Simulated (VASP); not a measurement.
## Band gap of AlN at several levels of theory

How does the band gap of AlN depend on the functional? The starting structure is a computed structure from the Materials Project. Cell and atoms stay as given. Meshes and data sets differ where the inputs say so.

Main program and level: VASP 6.6.1; Kohn-Sham DFT with plane waves and PAW; LDA, PBE, r2SCAN, TB-mBJ, HSE06, PBE0 and r2SCAN-EpsX.

## (1) The starting structure

It takes space group F-43m (No. 216, cubic). The conventional cell has a = 4.368 Å, b = 4.368 Å, c = 4.368 Å, α = 90.00°, β = 90.00°, γ = 90.00°. Nearest to Al lie 4 N at 1.89 Å. N has 4 Al at 1.89 Å nearest. Farther neighbours and most contacts between anions are not listed.

As a file:

```
Al N
1.0
     0.00000    2.18399    2.18399
     2.18399    0.00000    2.18399
     2.18399    2.18399    0.00000
Al N
1 1
Direct
  0.00000 0.00000 0.00000
  0.25000 0.25000 0.25000
```

## (2) Bands with LDA

LDA, the lowest rung, knows the local density alone.

File INCAR:

```
SYSTEM = AlN
PREC = Accurate
ENCUT = 460
EDIFF = 1E-06
NELM = 100
ISMEAR = 0
SIGMA = 0.03
LREAL = .FALSE.
ALGO = Normal
GGA = CA
NBANDS = 16
LORBIT = 11
LWAVE = .FALSE.
LCHARG = .FALSE.
KPAR = 4
```

File POSCAR:

```
AlN
1.0
    0.0000000000      2.1839935596      2.1839935596
    2.1839935596      0.0000000000      2.1839935596
    2.1839935596      2.1839935596      0.0000000000
Al N
1 1
Direct
    0.0000000000      0.0000000000      0.0000000000
    0.2500000000      0.2500000000      0.2500000000
```

File KPOINTS:

```
Automatic mesh
0
Gamma
8 8 8
0 0 0
```

File KPOINTS_OPT:

```
Line mode
10
Line-mode
Reciprocal
  0.00000000   0.00000000   0.00000000 GAMMA
  0.50000000   0.00000000   0.50000000 X

  0.50000000   0.00000000   0.50000000 X
  0.50000000   0.25000000   0.75000000 W

  0.50000000   0.25000000   0.75000000 W
  0.37500000   0.37500000   0.75000000 K

  0.37500000   0.37500000   0.75000000 K
  0.00000000   0.00000000   0.00000000 GAMMA

  0.00000000   0.00000000   0.00000000 GAMMA
  0.50000000   0.50000000   0.50000000 L

  0.50000000   0.50000000   0.50000000 L
  0.62500000   0.25000000   0.62500000 U

  0.62500000   0.25000000   0.62500000 U
  0.50000000   0.25000000   0.75000000 W

  0.50000000   0.25000000   0.75000000 W
  0.50000000   0.50000000   0.50000000 L

  0.50000000   0.50000000   0.50000000 L
  0.37500000   0.37500000   0.75000000 K

  0.62500000   0.25000000   0.62500000 U
  0.50000000   0.00000000   0.50000000 X
```

Potentials, in the order of the species: Al and N (LDA family, release 64).

Launch:

```sh
mpirun -np 4 vasp_std
```

The log of the run:

```text
[banner, memory and clock lines left out]
running    4 mpi-ranks, on    1 nodes
 distrk:  each k-point on    1 cores,    4 groups
 distr:  one band on    1 cores,    1 groups

 POSCAR found type information on POSCAR AlN
 POSCAR found :  2 types and       2 ions
 LDA part: xc-table for (Slater(with rela. corr.)+CA(PZ))
 , standard interpolation
 POSCAR, INCAR and KPOINTS ok, starting setup
 FFT: planning ... GRIDC
 FFT: planning ... GRID_SOFT
 FFT: planning ... GRID
 WAVECAR not read
 entering main loop
       N       E                     dE             d eps       ncg     rms          rms(c)
DAV:   1     0.710678708463E+01    0.71068E+01   -0.33869E+03   944   0.372E+02
DAV:   2    -0.182841705881E+02   -0.25391E+02   -0.24473E+02  1248   0.101E+02
DAV:   3    -0.188965813147E+02   -0.61241E+00   -0.61192E+00  1096   0.130E+01
DAV:   4    -0.188990518488E+02   -0.24705E-02   -0.24705E-02  1280   0.100E+00
DAV:   5    -0.188990700088E+02   -0.18160E-04   -0.18160E-04  1104   0.775E-02    0.865E+00
DAV:   6    -0.164413471115E+02    0.24577E+01   -0.10425E+01  1080   0.120E+01    0.288E+00
DAV:   7    -0.164052956646E+02    0.36051E-01   -0.14768E-01  1208   0.208E+00    0.203E+00
DAV:   8    -0.163765292116E+02    0.28766E-01   -0.39823E-02  1088   0.130E+00    0.601E-01
DAV:   9    -0.163746063343E+02    0.19229E-02   -0.46580E-03  1208   0.328E-01    0.220E-01
DAV:  10    -0.163746073222E+02   -0.98786E-06   -0.29054E-04  1144   0.968E-02    0.814E-02
DAV:  11    -0.163745961171E+02    0.11205E-04   -0.98254E-06  1144   0.198E-02    0.168E-02
DAV:  12    -0.163745959807E+02    0.13637E-06   -0.24977E-07   760   0.278E-03
   1 F= -.16374596E+02 E0= -.16374596E+02  d E =-.117617E-25
 Start KPOINTS_OPT (optional k-point list driver)
k-point batch [1-29\100]
       N       E                     dE             ncg
DAV:   1     0.819792138657E+03   -0.80797E+04      944
DAV:   2     0.159970567639E+03   -0.65982E+03     1296
DAV:   3     0.143983181723E+03   -0.15987E+02     1120
DAV:   4     0.143909206886E+03   -0.73975E-01     1232
DAV:   5     0.143908567133E+03   -0.63975E-03     1168
DAV:   6     0.143908560634E+03   -0.64991E-05     1176
DAV:   7     0.143908560563E+03   -0.70172E-07      952
[...]
k-point batch [88-100\100]
       N       E                     dE             ncg
DAV:   1     0.586101601364E+04   -0.44251E+04      424
DAV:   2     0.557306652167E+04   -0.28795E+03      576
DAV:   3     0.556689011441E+04   -0.61764E+01      504
DAV:   4     0.556686108459E+04   -0.29030E-01      584
DAV:   5     0.556686083261E+04   -0.25198E-03      496
DAV:   6     0.556686083009E+04   -0.25258E-05      552
DAV:   7     0.556686083006E+04   -0.24024E-07      432
```

The job ended after 3.6 s (4 MPI ranks of AMD EPYC 9R45, shared host; peak memory 0.41 GiB; 12 s of CPU time).

The logs omit lines about the potential files and the build; timing stands in the text.

From OUTCAR (step 2):

```text
ion  position               nearest neighbor table
   1  0.000  0.000  0.000-   2 1.89   2 1.89   2 1.89   2 1.89
   2  0.250  0.250  0.250-   1 1.89   1 1.89   1 1.89   1 1.89

  LATTYP: Found a face centered cubic cell.
 ALAT       =     4.3679871192

 Subroutine GETGRP returns: Found 24 space group operations
 (whereof 24 operations were pure point group operations)

The static configuration has the point symmetry T_d .

 Found     29 irreducible k-points:

   k-points           NKPTS =     29   k-points in BZ     NKDIM =     29   number of bands    NBANDS=     16

   dimension x,y,z NGX =    24 NGY =   24 NGZ =   24
   dimension x,y,z NGXF=    48 NGYF=   48 NGZF=   48

   ENCUT  =  460.0 eV  33.81 Ry    5.81 a.u.   5.40  5.40  5.40*2*pi/ulx,y,z

   NELECT =       8.0000    total number of electrons

 k-points in reciprocal lattice and weights: Automatic mesh
   0.00000000  0.00000000  0.00000000       0.002
   0.12500000  0.00000000  0.00000000       0.016
   0.25000000  0.00000000  0.00000000       0.016
   0.37500000  0.00000000  0.00000000       0.016
   0.50000000  0.00000000  0.00000000       0.008
   0.12500000  0.12500000  0.00000000       0.012
   0.25000000  0.12500000  0.00000000       0.047
   0.37500000  0.12500000  0.00000000       0.047
   0.50000000  0.12500000  0.00000000       0.047
[...]
-0.37500000  0.50000000  0.12500000       0.023
  -0.25000000  0.50000000  0.25000000       0.012

 average (electrostatic) potential at core
       1 -69.9072       2 -59.9106

 E-fermi :   5.9226

 k-point     1 :       0.0000    0.0000    0.0000
  band No.  band energies     occupation
      1      -9.1148      2.00000
      2       5.7094      2.00000
      3       5.7094      2.00000
      4       5.7094      2.00000
      5       9.9424      0.00000
      6      18.0425      0.00000
      7      18.0425      0.00000
      8      18.0425      0.00000
      9      23.2329      0.00000
    ...

 k-point     2 :       0.1250    0.0000    0.0000
  band No.  band energies     occupation
      1      -8.8831      2.00000
      2       4.5339      2.00000
      3       5.6280      2.00000
      4       5.6280      2.00000
      5      10.8604      0.00000
      6      17.4812      0.00000
      7      18.2148      0.00000
      8      18.2148      0.00000
      9      21.6972      0.00000
    ...

 k-point     3 :       0.2500    0.0000    0.0000
  band No.  band energies     occupation
      1      -8.2433      2.00000
      2       2.4436      2.00000
      3       5.4487      2.00000
      4       5.4487      2.00000
      5      12.1332      0.00000
      6      16.5023      0.00000
      7      17.8320      0.00000
      8      17.8320      0.00000
      9      21.7976      0.00000
    ...

  Total       -0.4724448     -0.4724448     -0.4724448     -0.0000000     -0.0000000     -0.0000000
  in kB      -36.3310171    -36.3310171    -36.3310171     -0.0000000     -0.0000000     -0.0000000
  external PRESSURE =     -36.3310171 kB  Pullay stress =       0.0000000 kB

  energy-cutoff  :      460.00
  volume of cell :       20.83
      direct lattice vectors                 reciprocal lattice vectors
     0.000000000  2.183993560  2.183993560    -0.228938404  0.228938404  0.228938404
     2.183993560  0.000000000  2.183993560     0.228938404 -0.228938404  0.228938404
     2.183993560  2.183993560  0.000000000     0.228938404  0.228938404 -0.228938404

 POSITION                                       TOTAL-FORCE (eV/Angst)
 -----------------------------------------------------------------------------------
      0.00000      0.00000      0.00000        -0.000000     -0.000000     -0.000000
      1.09200      1.09200      1.09200         0.000000      0.000000      0.000000
 -----------------------------------------------------------------------------------
    total drift:                               -0.000000     -0.000000     -0.000000

  FREE ENERGIE OF THE ION-ELECTRON SYSTEM (eV)
  ---------------------------------------------------
  free  energy   TOTEN  =       -16.3745959807 eV

  energy  without entropy=      -16.3745959807  energy(sigma->0) =      -16.37459598

 total charge
# of ion       s       p       d       tot
------------------------------------------
    1        0.377   0.457   0.000   0.834
    2        1.215   2.605   0.000   3.819
--------------------------------------------------
tot          1.592   3.061   0.000   4.653

[... 3 further parts left out ...]
```

At this level the cell is under a tension of 3.6 GPa, so at these settings it is away from equilibrium.

LDA gives a least gap of 3.222 eV, and a least direct gap of 4.233 eV.

## (3) Bands with PBE

PBE, the usual starting point, adds the gradient of the density.

INCAR, as its differences from that of step 2:

```diff
@@ -9,3 +9,3 @@
 ALGO = Normal
-GGA = CA
+GGA = PE
 NBANDS = 16
```

POSCAR is that of step 2.

KPOINTS is that of step 2.

KPOINTS_OPT is that of step 2.

Potentials, in the order of the species: Al and N (PBE family, release 64).

Launch:

```sh
mpirun -np 4 vasp_std
```

The log of the run:

```text
[banner, memory and clock lines left out]
running    4 mpi-ranks, on    1 nodes
[...]
LDA part: xc-table for (Slater+PW92), standard interpolation
 POSCAR, INCAR and KPOINTS ok, starting setup
[...]
entering main loop
       N       E                     dE             d eps       ncg     rms          rms(c)
DAV:   1     0.923696278950E+01    0.92370E+01   -0.33321E+03   936   0.370E+02
DAV:   2    -0.165398095084E+02   -0.25777E+02   -0.24872E+02  1248   0.105E+02
DAV:   3    -0.172180067025E+02   -0.67820E+00   -0.67768E+00  1128   0.146E+01
DAV:   4    -0.172214828484E+02   -0.34761E-02   -0.34761E-02  1272   0.118E+00
[...]
DAV:  10    -0.148433382139E+02    0.10369E-04   -0.53338E-04  1176   0.129E-01    0.723E-02
DAV:  11    -0.148433551212E+02   -0.16907E-04   -0.41704E-05  1144   0.316E-02    0.246E-02
DAV:  12    -0.148433546816E+02    0.43956E-06   -0.11629E-06  1104   0.731E-03
   1 F= -.14843355E+02 E0= -.14843355E+02  d E =-.115677E-22
 Start KPOINTS_OPT (optional k-point list driver)
k-point batch [1-29\100]
       N       E                     dE             ncg
DAV:   1     0.885861916481E+03   -0.80136E+04      928
DAV:   2     0.213709006667E+03   -0.67215E+03     1312
DAV:   3     0.196068300890E+03   -0.17641E+02     1136
DAV:   4     0.195953969932E+03   -0.11433E+00     1256
DAV:   5     0.195952516800E+03   -0.14531E-02     1184
DAV:   6     0.195952494829E+03   -0.21971E-04     1200
DAV:   7     0.195952494524E+03   -0.30503E-06     1016
[...]
k-point batch [88-100\100]
       N       E                     dE             ncg
DAV:   1     0.589318051277E+04   -0.43930E+04      416
DAV:   2     0.559726541386E+04   -0.29592E+03      584
DAV:   3     0.559019577923E+04   -0.70696E+01      528
DAV:   4     0.559014940276E+04   -0.46376E-01      552
DAV:   5     0.559014881517E+04   -0.58759E-03      520
DAV:   6     0.559014880679E+04   -0.83770E-05      536
DAV:   7     0.559014880667E+04   -0.11825E-06      480
```

It took 3.8 s on 4 MPI ranks; peak memory 0.44 GiB.

From OUTCAR (step 3):

```text
  Total        0.5261517      0.5261517      0.5261517      0.0000000      0.0000000     -0.0000000
  in kB       40.4610851     40.4610851     40.4610851      0.0000000      0.0000000     -0.0000000
  external PRESSURE =      40.4610851 kB  Pullay stress =       0.0000000 kB

 POSITION                                       TOTAL-FORCE (eV/Angst)
 -----------------------------------------------------------------------------------
      0.00000      0.00000      0.00000         0.000000      0.000000      0.000000
      1.09200      1.09200      1.09200        -0.000000     -0.000000     -0.000000
 -----------------------------------------------------------------------------------
    total drift:                                0.000000      0.000000      0.000000

  FREE ENERGIE OF THE ION-ELECTRON SYSTEM (eV)
  ---------------------------------------------------
  free  energy   TOTEN  =       -14.8433546816 eV

  energy  without entropy=      -14.8433546816  energy(sigma->0) =      -14.84335468

[... 2 parts as in an earlier step ...]

[... 1 further part left out ...]
[key lines of the parts left out:]
E-fermi :   6.1700
```

PBE gives a least gap of 3.316 eV, and a least direct gap of 4.194 eV. The least gap is +0.094 eV from that of LDA.

## (4) Bands with r2SCAN

r2SCAN adds the kinetic-energy density, costs more than a GGA and is run with LASPH.

INCAR, as its differences from that of step 3:

```diff
@@ -9,3 +9,4 @@
 ALGO = Normal
-GGA = PE
+METAGGA = R2SCAN
+LASPH = .TRUE.
 NBANDS = 16
```

POSCAR is that of step 3.

KPOINTS is that of step 3.

KPOINTS_OPT is that of step 3.

Launch:

```sh
mpirun -np 4 vasp_std
```

The log of the run:

```text
[banner, memory and clock lines left out]
running    4 mpi-ranks, on    1 nodes
[...]
|                                                                             |
|               ----> ADVICE to this user running VASP <----                  |
|                                                                             |
|     You enforced a specific xc type in the INCAR file but a different       |
|     [... a line on the potential file left out ...]
|     I HOPE YOU KNOW WHAT YOU ARE DOING!                                     |
|                                                                             |

 LDA part: xc-table for (None), standard interpolation
 POSCAR, INCAR and KPOINTS ok, starting setup
[...]
entering main loop
       N       E                     dE             d eps       ncg     rms          rms(c)
DAV:   1     0.387462443909E+01    0.38746E+01   -0.34395E+03   936   0.382E+02
DAV:   2    -0.227941558267E+02   -0.26669E+02   -0.25722E+02  1256   0.109E+02
[...]
DAV:  11    -0.191771637370E+02   -0.16487E-04   -0.85429E-06  1288   0.187E-02    0.178E-02
DAV:  12    -0.191771621011E+02    0.16360E-05   -0.16684E-06  1056   0.657E-03    0.318E-03
DAV:  13    -0.191771614697E+02    0.63140E-06   -0.46074E-07   680   0.353E-03
   1 F= -.19177161E+02 E0= -.19177161E+02  d E =-.146896E-31
 Start KPOINTS_OPT (optional k-point list driver)
k-point batch [1-29\100]
       N       E                     dE             ncg
DAV:   1     0.802045028310E+03   -0.80974E+04      928
DAV:   2     0.100306826518E+03   -0.70174E+03     1344
DAV:   3     0.821790059725E+02   -0.18128E+02     1120
DAV:   4     0.820459723094E+02   -0.13303E+00     1280
DAV:   5     0.820440297007E+02   -0.19426E-02     1200
DAV:   6     0.820439961380E+02   -0.33563E-04     1240
DAV:   7     0.820439955580E+02   -0.58000E-06     1160
[...]
k-point batch [88-100\100]
       N       E                     dE             ncg
DAV:   1     0.585410947833E+04   -0.44320E+04      416
DAV:   2     0.554551379594E+04   -0.30860E+03      584
DAV:   3     0.553825203837E+04   -0.72618E+01      536
DAV:   4     0.553819806022E+04   -0.53978E-01      560
DAV:   5     0.553819726481E+04   -0.79540E-03      536
DAV:   6     0.553819725182E+04   -0.12990E-04      536
DAV:   7     0.553819725162E+04   -0.20007E-06      504
```

Elapsed: 15 s, on 4 MPI ranks; peak memory 0.46 GiB.

Parts of OUTCAR (step 4):

```text
  Total       -0.1253019     -0.1253019     -0.1253019      0.0000000      0.0000000      0.0000000
  in kB       -9.6357186     -9.6357186     -9.6357186      0.0000000      0.0000000      0.0000000
  external PRESSURE =      -9.6357186 kB  Pullay stress =       0.0000000 kB

 POSITION                                       TOTAL-FORCE (eV/Angst)
 -----------------------------------------------------------------------------------
      0.00000      0.00000      0.00000        -0.000000      0.000000      0.000000
      1.09200      1.09200      1.09200         0.000000     -0.000000     -0.000000
 -----------------------------------------------------------------------------------
    total drift:                               -0.000001     -0.000001     -0.000001

  FREE ENERGIE OF THE ION-ELECTRON SYSTEM (eV)
  ---------------------------------------------------
  free  energy   TOTEN  =       -19.1771614697 eV

  energy  without entropy=      -19.1771614697  energy(sigma->0) =      -19.17716147

[... 2 parts as in an earlier step ...]

[... 1 further part left out ...]
[key lines of the parts left out:]
E-fermi :   5.9355
```

r2SCAN gives a least gap of 3.932 eV, and a least direct gap of 4.890 eV. The least gap is +0.710 eV from that of LDA.

## (5) Bands with TB-mBJ

TB-mBJ is a local potential fitted to gaps: it costs far less than a hybrid but gives no energy. Its energies, forces and stress mean nothing.

INCAR, as its differences from that of step 4:

```diff
@@ -4,3 +4,3 @@
 EDIFF = 1E-06
-NELM = 100
+NELM = 150
 ISMEAR = 0
@@ -9,3 +9,3 @@
 ALGO = Normal
-METAGGA = R2SCAN
+METAGGA = MBJ
 LASPH = .TRUE.
```

POSCAR is that of step 4.

KPOINTS is that of step 4.

KPOINTS_OPT is that of step 4.

Launch:

```sh
mpirun -np 4 vasp_std
```

The log of the run:

```text
[banner, memory and clock lines left out]
running    4 mpi-ranks, on    1 nodes
[...]
[... a notice as in an earlier step ...]

 LDA part: xc-table for (None), standard interpolation
 POSCAR, INCAR and KPOINTS ok, starting setup
[...]
entering main loop
       N       E                     dE             d eps       ncg     rms          rms(c)
DAV:   1     0.439367121093E+02    0.43937E+02   -0.33835E+03   936   0.372E+02
DAV:   2     0.175182963430E+02   -0.26418E+02   -0.25522E+02  1256   0.107E+02
DAV:   3     0.168402976758E+02   -0.67800E+00   -0.67755E+00  1136   0.148E+01
DAV:   4     0.168376367723E+02   -0.26609E-02   -0.26608E-02  1264   0.103E+00
[...]
DAV:  77     0.224556204984E+02   -0.49388E-05   -0.14623E-11   464   0.224E-05    0.961E-06
DAV:  78     0.224556184679E+02   -0.20305E-05   -0.25885E-12   464   0.108E-05    0.839E-06
DAV:  79     0.224556175682E+02   -0.89973E-06   -0.27192E-14   464   0.517E-06
   1 F= 0.22455618E+02 E0= 0.22455618E+02  d E =-.238117E-16
 Start KPOINTS_OPT (optional k-point list driver)
k-point batch [1-29\100]
       N       E                     dE             ncg
DAV:   1     0.897596539892E+03   -0.80019E+04      928
DAV:   2     0.202829835147E+03   -0.69477E+03     1320
DAV:   3     0.186368659850E+03   -0.16461E+02     1184
DAV:   4     0.186266194889E+03   -0.10246E+00     1240
DAV:   5     0.186265065954E+03   -0.11289E-02     1184
DAV:   6     0.186265051462E+03   -0.14491E-04     1184
DAV:   7     0.186265051291E+03   -0.17091E-06      984
[...]
k-point batch [88-100\100]
       N       E                     dE             ncg
DAV:   1     0.589858271830E+04   -0.43876E+04      416
DAV:   2     0.559155913186E+04   -0.30702E+03      584
DAV:   3     0.558490585932E+04   -0.66533E+01      528
DAV:   4     0.558486180279E+04   -0.44057E-01      544
DAV:   5     0.558486131436E+04   -0.48843E-03      544
DAV:   6     0.558486130830E+04   -0.60533E-05      544
DAV:   7     0.558486130823E+04   -0.74018E-07      456
```

Run time: 17 s. Hardware: 4 MPI ranks; peak memory 0.46 GiB; 67 s of CPU time.

From OUTCAR (step 5):

```text
  Total       21.3752324     21.3752324     21.3752324      0.0000000      0.0000000     -0.0000000
  in kB     1643.7560792   1643.7560792   1643.7560792      0.0000000      0.0000000     -0.0000000
  external PRESSURE =    1643.7560792 kB  Pullay stress =       0.0000000 kB

 POSITION                                       TOTAL-FORCE (eV/Angst)
 -----------------------------------------------------------------------------------
      0.00000      0.00000      0.00000         0.000000      0.000000      0.000000
      1.09200      1.09200      1.09200        -0.000000     -0.000000     -0.000000
 -----------------------------------------------------------------------------------
    total drift:                               -0.000033     -0.000033     -0.000033

  FREE ENERGIE OF THE ION-ELECTRON SYSTEM (eV)
  ---------------------------------------------------
  free  energy   TOTEN  =        22.4556175682 eV

  energy  without entropy=       22.4556175682  energy(sigma->0) =       22.45561757

[... 2 parts as in an earlier step ...]

[... 1 further part left out ...]
[key lines of the parts left out:]
E-fermi :   6.1673
```

TB-mBJ gives a least gap of 4.821 eV, and a least direct gap of 5.329 eV. The least gap is +1.599 eV from that of LDA.

(Continued in part 2 of 2.)

[Lines on the potential files, build, host, timing and source positions are cut from VASP's logs without a mark.]

[Logs are printed without paths, hosts, clocks, repeated set-up lines and the standing remarks that a program may print on its own settings, such as how far it seeks lower states.]

[Hosts, paths, dates, database ids (printed as entryN), source tags and the programs' standing remarks are cut or masked in the printed files.]
